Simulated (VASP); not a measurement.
These are PBE GGA with D3 dispersion (Becke-Johnson damping), VASP's PBE PAW potentials (set 64) (plane waves; VASP) values and carry that method's errors.

VASP input:

### POSCAR
```
NbN
1.0
  0.0000000000   2.1906755536   2.1906755536
  2.1906755536   0.0000000000   2.1906755536
  2.1906755536   2.1906755536   0.0000000000
Nb N
1 1
Direct
  0.5000000000   0.5000000000   0.5000000000
  0.0000000000   0.0000000000   0.0000000000
```

File KPOINTS:
```
k-points along high-symmetry lines
15
Line-mode
Reciprocal
  0.000000   0.000000   0.000000 ! GAMMA
  0.500000   0.000000   0.500000 ! X

  0.500000   0.000000   0.500000 ! X
  0.625000   0.250000   0.625000 ! U

  0.375000   0.375000   0.750000 ! K
  0.000000   0.000000   0.000000 ! GAMMA

  0.000000   0.000000   0.000000 ! GAMMA
  0.500000   0.500000   0.500000 ! L

  0.500000   0.500000   0.500000 ! L
  0.500000   0.250000   0.750000 ! W

  0.500000   0.250000   0.750000 ! W
  0.500000   0.000000   0.500000 ! X
```

INCAR:
```
SYSTEM=NbN
LREAL=.FALSE.
GGA=PE   ! PBE
LMAXMIX=4
ALGO=Normal   ! blocked Davidson
EDIFF=1E-7   ! SCF stop (eV)
PREC=Accurate
LASPH=.TRUE.   ! aspherical one-centre terms
LORBIT=11   ! lm-projected
IVDW=12   ! D3, Becke-Johnson
ENCUT=520   ! plane-wave cut-off (eV)
ISMEAR=0
ICHARG=11
LWAVE=.FALSE.
SIGMA=0.05   ! width (eV)
NELM=100   ! most electronic steps
LCHARG=.FALSE.
```

POTCAR, in this order: Nb_sv N (PBE.64 set). Program: vasp_std. Read from the step before: CHGCAR.

What VASP printed:

### OUTCAR
```
 ion  position               nearest neighbor table
   1  0.500  0.500  0.500-   2 2.19   2 2.19   2 2.19   2 2.19   2 2.19   2 2.19
   2  0.000  0.000  0.000-   1 2.19   1 2.19   1 2.19   1 2.19   1 2.19   1 2.19
  LATTYP: Found a face centered cubic cell.
 ALAT       =     4.3813511072
 Subroutine PRICEL returns:
 Original cell was already a primitive cell.
 Subroutine GETGRP returns: Found 48 space group operations
The static configuration has the point symmetry O_h .
The dynamic configuration has the point symmetry O_h .
 Subroutine INISYM returns: Found 48 space group operations
   k-points           NKPTS =     90   k-points in BZ     NKDIM =     90   number of bands    NBANDS=     13
   number of dos      NEDOS =    301   number of ions     NIONS =      2
   total plane-waves  NPLWV =  13824
   dimension x,y,z NGX =    24 NGY =   24 NGZ =   24
   dimension x,y,z NGXF=    48 NGYF=   48 NGZF=   48
   ions per type =               1   1
   PREC   = accura    normal or accurate (medium, high low for compatibility)
   ISTART =      0    job   : 0-new  1-cont  2-samecut
   ICHARG =     11    charge: 1-file 2-atom 10-const
   ISPIN  =      1    spin polarized calculation?
   LNONCOLLINEAR =      F non collinear calculations
   LSORBIT =      F    spin-orbit coupling
   INIWAV =      1    electr: 0-lowe 1-rand  2-diag
   ENCUT  =  520.0 eV  38.22 Ry    6.18 a.u.   5.76  5.76  5.76*2*pi/ulx,y,z
   NELM   =    100;   NELMIN=  2; NELMDL= -5     # of ELM steps
   EDIFF  = 0.1E-06   stopping-criterion for ELM
   LREAL  =      F    real-space projection
   NLSPLINE    = F    spline interpolate recip. space projectors
   LMAXMIX     =    4 max onsite mixed and CHGCAR
   VOSKOWN=      0    Vosko Wilk Nusair interpolation
   EDIFFG = 0.1E-05   stopping-criterion for IOM
   NSW    =      0    number of steps for IOM
   NBLOCK =      1;   KBLOCK =      1    inner block; outer block
   IBRION =     -1    ionic relax: 0-MD 1-quasi-New 2-CG
   NFREE  =      0    steps in history (QN), initial steepest desc. (CG)
   ISIF   =      2    stress and relaxation
   ISYM   =      2    0-nonsym 1-usesym 2-fastsym
   TEIN   =    0.0    initial temperature
   TEBEG  =    0.0;   TEEND  =   0.0 temperature during run
   SMASS  =  -3.00    Nose mass-parameter (am)
   PSTRESS=    0.0 pullay stress
   NELECT =      18.0000    total number of electrons
   EFERMI =   0.00;   METHOD = LEGACY
   ISMEAR =     0;   SIGMA  =   0.05  broadening in eV -4-tet -1-fermi 0-gaus
   IALGO  =     38    algorithm
   LDIAG  =      T    sub-space diagonalisation (order eigenvalues)
   IMIX   =      4    mixing-type and parameters
     AMIX     =   0.40;   BMIX     =  1.00
     AMIX_MAG =   1.60;   BMIX_MAG =  1.00
     AMIN     =   0.10
   GGA     = PE    functional components
   VOSKOWN =     0    Vosko Wilk Nusair interpolation
   LHFCALC =     F    Hartree Fock is set to
   LHFONE  =     F    Hartree Fock one center treatment
   AEXX    =    0.0000 exact exchange contribution
   IVDW    =    12    specifies the selected vdW correction
   LEPSILON=     F    determine dielectric tensor
   LRPA    =     F    only Hartree local field effects (RPA)
  energy-cutoff  :      520.00
  volume of cell :       21.03
      direct lattice vectors                 reciprocal lattice vectors
     0.000000000  2.190675554  2.190675554    -0.228240097  0.228240097  0.228240097
     2.190675554  0.000000000  2.190675554     0.228240097 -0.228240097  0.228240097
     2.190675554  2.190675554  0.000000000     0.228240097  0.228240097 -0.228240097
 k-point     1 :   0.0000 0.0000 0.0000  plane waves:     537
 k-point     2 :   0.0357 0.0000 0.0357  plane waves:     541
 k-point     3 :   0.0714 0.0000 0.0714  plane waves:     557
 k-point     4 :   0.1071 0.0000 0.1071  plane waves:     564
 k-point     5 :   0.1429 0.0000 0.1429  plane waves:     564
 k-point     6 :   0.1786 0.0000 0.1786  plane waves:     564
 k-point     7 :   0.2143 0.0000 0.2143  plane waves:     568
 k-point     8 :   0.2500 0.0000 0.2500  plane waves:     576
 k-point     9 :   0.2857 0.0000 0.2857  plane waves:     568
 k-point    10 :   0.3214 0.0000 0.3214  plane waves:     568
...
```

File OSZICAR:
```
       N       E                     dE             d eps       ncg     rms          rms(c)
DAV:   1     0.168890944423E+03    0.16889E+03   -0.10599E+04  2340   0.147E+03
DAV:   2    -0.707644110419E+01   -0.17597E+03   -0.16880E+03  2740   0.504E+02
DAV:   3    -0.185494029975E+02   -0.11473E+02   -0.11196E+02  4437   0.991E+01
DAV:   4    -0.188108435843E+02   -0.26144E+00   -0.25561E+00  2771   0.126E+01
DAV:   5    -0.188249108239E+02   -0.14067E-01   -0.14063E-01  4112   0.256E+00
DAV:   6    -0.188250233947E+02   -0.11257E-03   -0.11257E-03  2701   0.217E-01
DAV:   7    -0.188250290066E+02   -0.56119E-05   -0.56124E-05  3921   0.361E-02
DAV:   8    -0.188250291070E+02   -0.10043E-06   -0.10068E-06  2311   0.465E-03
DAV:   9    -0.188250291125E+02   -0.55377E-08   -0.47788E-08  2283   0.110E-03
   1 F= -.19852166E+02 E0= -.19851747E+02  d E =-.837781E-03
```

### OUTCAR
```
 val. band max:       13.3418421886   @ k =   0.2143   0.2143   0.2143

 cond. band min:      13.3717115677   @ k =   0.1339   0.1339   0.2679



 k-point     1 :       0.0000    0.0000    0.0000
  band No.  band energies     occupation
      1     -42.2750      2.00000
      2     -17.9179      2.00000
      3     -17.9179      2.00000
      4     -17.9179      2.00000
      5      -3.5472      2.00000
      6      10.7678      2.00000
      7      10.7678      2.00000
      8      10.7678      2.00000
      9      12.1016      2.00000
     10      12.1016      2.00000
     11      12.1016      2.00000
     12      13.9919      0.00000
     13      13.9919      0.00000

 k-point     2 :       0.0357    0.0000    0.0357
  band No.  band energies     occupation
      1     -42.2727      2.00000
      2     -17.9322      2.00000
      3     -17.9223      2.00000
      4     -17.9223      2.00000
      5      -3.5090      2.00000
      6      10.4245      2.00000
      7      10.6556      2.00000
      8      10.6556      2.00000
      9      12.0438      2.00000
     10      12.2749      2.00000
     11      12.2749      2.00000
     12      14.0105      0.00000
     13      14.3190      0.00000

 k-point     3 :       0.0714    0.0000    0.0714
  band No.  band energies     occupation
      1     -42.2659      2.00000
      2     -17.9738      2.00000
      3     -17.9354      2.00000
      4     -17.9354      2.00000
      5      -3.3994      2.00000
      6       9.6812      2.00000
      7      10.4254      2.00000
      8      10.4254      2.00000
      9      11.8785      2.00000
     10      12.6854      2.00000
     11      12.6854      2.00000
     12      14.0658      0.00000
     13      14.9851      0.00000

 k-point     4 :       0.1071    0.0000    0.1071
  band No.  band energies     occupation
      1     -42.2548      2.00000
      2     -18.0389      2.00000
      3     -17.9564      2.00000
      4     -17.9564      2.00000
...
```

The density is held fixed in this step, so its total energy and stress have no physical meaning.

The structure comes from a measured NbN entry (Fm-3m) of the Crystallography Open Database, whose conditions weren't checked. It was relaxed first.
